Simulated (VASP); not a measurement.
Method: PBEsol GGA, VASP's PBE PAW potentials (set 64) (plane waves; VASP).

A VASP calculation is set up with these files.

POSCAR:
```
Ba(ZnAs)2
1
   -2.0429071087     2.0429071087     6.6928319344
    2.0429071087    -2.0429071087     6.6928319344
    2.0429071087     2.0429071087    -6.6928319344
Ba Zn As
1 2 2
Direct
  0.0000000000   0.0000000000   0.0000000000
  0.7500000000   0.2500000000   0.5000000000
  0.2500000000   0.7500000000   0.5000000000
  0.6353723124   0.6353723124   0.0000000000
  0.3646276876   0.3646276876   0.0000000000
```

INCAR:
```
# general
SYSTEM  = Ba(ZnAs)2
PREC    = Accurate
ENCUT   = 400   # plane-wave cut-off (eV)
LREAL   = .FALSE.   # projection in real space or not
LASPH   = .TRUE.
ICHARG  = 11

# electronic loop
EDIFF   = 1E-7   # SCF stop (eV)
NELM    = 100
ALGO    = Normal
LMAXMIX = 4   # l cut-off of mixed one-centre charges

# smearing
ISMEAR  = 0   # Gaussian
SIGMA   = 0.05   # width (eV)

# functional
GGA     = PS   # PBEsol

# output
LWAVE   = .FALSE.
LCHARG  = .FALSE.
LORBIT  = 11   # lm-projected
```

**KPOINTS**
```
k-points along high-symmetry lines
10
Line-mode
Reciprocal
  0.000000   0.000000   0.000000 ! GAMMA
  0.000000   0.000000   0.500000 ! X

  0.000000   0.000000   0.500000 ! X
  0.250000   0.250000   0.250000 ! P

  0.250000   0.250000   0.250000 ! P
  0.000000   0.500000   0.000000 ! N

  0.000000   0.500000   0.000000 ! N
  0.000000   0.000000   0.000000 ! GAMMA

  0.000000   0.000000   0.000000 ! GAMMA
  0.500000   0.500000  -0.500000 ! M

  0.500000   0.500000  -0.500000 ! M
  0.272732   0.727268  -0.272732 ! S

 -0.272732   0.272732   0.272732 ! S_0
  0.000000   0.000000   0.000000 ! GAMMA

  0.000000   0.000000   0.500000 ! X
 -0.045463   0.045463   0.500000 ! R

  0.500000   0.500000  -0.045463 ! G
  0.500000   0.500000  -0.500000 ! M
```

POTCAR, in this order: Ba_sv Zn As (PBE.64 set). Program: vasp_std. Read from the step before: CHGCAR.

Output

**OSZICAR**
```
       N       E                     dE             d eps       ncg     rms          rms(c)
DAV:   1     0.270263886101E+03    0.27026E+03   -0.17824E+04  4680   0.156E+03
DAV:   2     0.624983594799E+01   -0.26401E+03   -0.25891E+03  4988   0.340E+02
DAV:   3    -0.174500075811E+02   -0.23700E+02   -0.23225E+02  5430   0.109E+02
DAV:   4    -0.180910270259E+02   -0.64102E+00   -0.63498E+00  6416   0.151E+01
DAV:   5    -0.181018964108E+02   -0.10869E-01   -0.10840E-01  5620   0.173E+00
DAV:   6    -0.181021807191E+02   -0.28431E-03   -0.28424E-03  6896   0.243E-01
DAV:   7    -0.181021833267E+02   -0.26077E-05   -0.26071E-05  5600   0.200E-02
DAV:   8    -0.181021833657E+02   -0.39025E-07   -0.38766E-07  4286   0.195E-03
   1 F= -.18102183E+02 E0= -.18101570E+02  d E =-.122750E-02
```

File OUTCAR:
```
 val. band max:        3.8171137576   @ k =   0.1667   0.1667  -0.1667

 cond. band min:       3.8383376742   @ k =   0.0000   0.0000   0.1111



 k-point     1 :       0.0000    0.0000    0.0000
  band No.  band energies     occupation
      1     -24.3618      2.00000
      2      -9.8611      2.00000
      3      -9.3515      2.00000
      4      -9.3515      2.00000
      5      -8.3203      2.00000
      6      -6.5922      2.00000
      7      -3.9051      2.00000
      8      -3.8722      2.00000
      9      -3.7706      2.00000
     10      -3.7706      2.00000
     11      -3.5747      2.00000
     12      -3.3956      2.00000
     13      -3.3956      2.00000
     14      -3.3260      2.00000
     15      -3.2309      2.00000
     16      -3.0129      2.00000
     17      -1.4334      2.00000
     18       1.3358      2.00000
     19       1.3358      2.00000
     20       3.7092      1.99888
     21       3.7092      1.99888
     22       4.0156      0.00000
     23       4.0865      0.00000
     24       4.5598      0.00000
     25       5.1842      0.00000
     26       6.0084      0.00000

 k-point     2 :       0.0000    0.0000    0.0556
  band No.  band energies     occupation
      1     -24.3590      2.00000
      2      -9.8465      2.00000
      3      -9.4050      2.00000
      4      -9.3686      2.00000
      5      -8.2443      2.00000
      6      -6.6070      2.00000
      7      -3.8999      2.00000
      8      -3.8540      2.00000
      9      -3.7720      2.00000
     10      -3.7598      2.00000
     11      -3.5947      2.00000
     12      -3.3947      2.00000
     13      -3.3682      2.00000
     14      -3.3304      2.00000
     15      -3.2383      2.00000
     16      -3.0342      2.00000
     17      -1.3936      2.00000
     18       1.1216      2.00000
     19       1.2940      2.00000
     20       3.3257      2.00000
     21       3.3402      2.00000
     22       4.0085      0.00000
     23       4.4394      0.00000
...
```

The density is held fixed in this step, so its total energy and stress have no physical meaning. Unless said otherwise, spin-orbit coupling is left out, though it shifts the bands of the heavy elements here.

The structure comes from a computed database's BaZn2As2 entry (I4/mmm); how it stands against other phases isn't given here. It was relaxed first.
